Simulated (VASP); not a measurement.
Calculation: LDA (Ceperley-Alder, Perdew-Zunger), VASP's LDA PAW potentials (set 64) (plane waves; VASP).

A VASP calculation is set up with these files.

**INCAR**
```
SYSTEM = PtAl2
PREC = Accurate; ENCUT = 520; LREAL = .FALSE.
LASPH = .TRUE.
EDIFF = 1E-7; NELM = 100; ALGO = Normal
LMAXMIX = 6
ISMEAR = 1; SIGMA = 0.1
ISIF = 2
LWAVE = .FALSE.; LCHARG = .FALSE.
```

KPOINTS:
```
Regular mesh
0
Gamma
  9 9 9
```

POSCAR:
```
PtAl2
1
    0.0000000000     2.8991137020     2.8991137020
    2.8991137020     0.0000000000     2.8991137020
    2.8991137020     2.8991137020     0.0000000000
Al Pt
2 1
Direct
  0.2500000000   0.2500000000   0.2500000000
  0.7500000000   0.7500000000   0.7500000000
  0.0000000000   0.0000000000   0.0000000000
```

POTCAR, in this order: Al Pt (LDA.64 set). Program: vasp_std.

Unless said otherwise, spin-orbit coupling is left out, though it shifts the bands of the heavy elements here.

Predict the energy per atom (σ→0), pressure, band gap (on the k-mesh).

| Property | Result |
|---|---|
| energy per atom (σ→0) | -6.195 eV/atom |
| band gap (on the k-mesh) | none (metal, semimetal or under 0.01 eV) |
| pressure | 4.80 GPa |

**OSZICAR**
```
...
DAV:   6    -0.187261595334E+02    0.53239E+00   -0.23324E+00   988   0.152E+01    0.247E+00
DAV:   7    -0.186274193009E+02    0.98740E-01   -0.16080E-01   932   0.408E+00    0.179E+00
DAV:   8    -0.185858491937E+02    0.41570E-01   -0.36653E-02   980   0.176E+00    0.265E-01
DAV:   9    -0.185856296003E+02    0.21959E-03   -0.18009E-03  1020   0.392E-01    0.165E-01
DAV:  10    -0.185856249954E+02    0.46049E-05   -0.21528E-04  1004   0.140E-01    0.173E-02
DAV:  11    -0.185856215209E+02    0.34744E-05   -0.14569E-05  1008   0.403E-02    0.765E-03
DAV:  12    -0.185856216114E+02   -0.90423E-07   -0.68550E-07   996   0.669E-03
   1 F= -.18585622E+02 E0= -.18585893E+02  d E =0.815653E-03
```

The compound is PtAl2 in the fluorite structure. This cell is one point of a volume scan, at 0.97 of the reference volume.
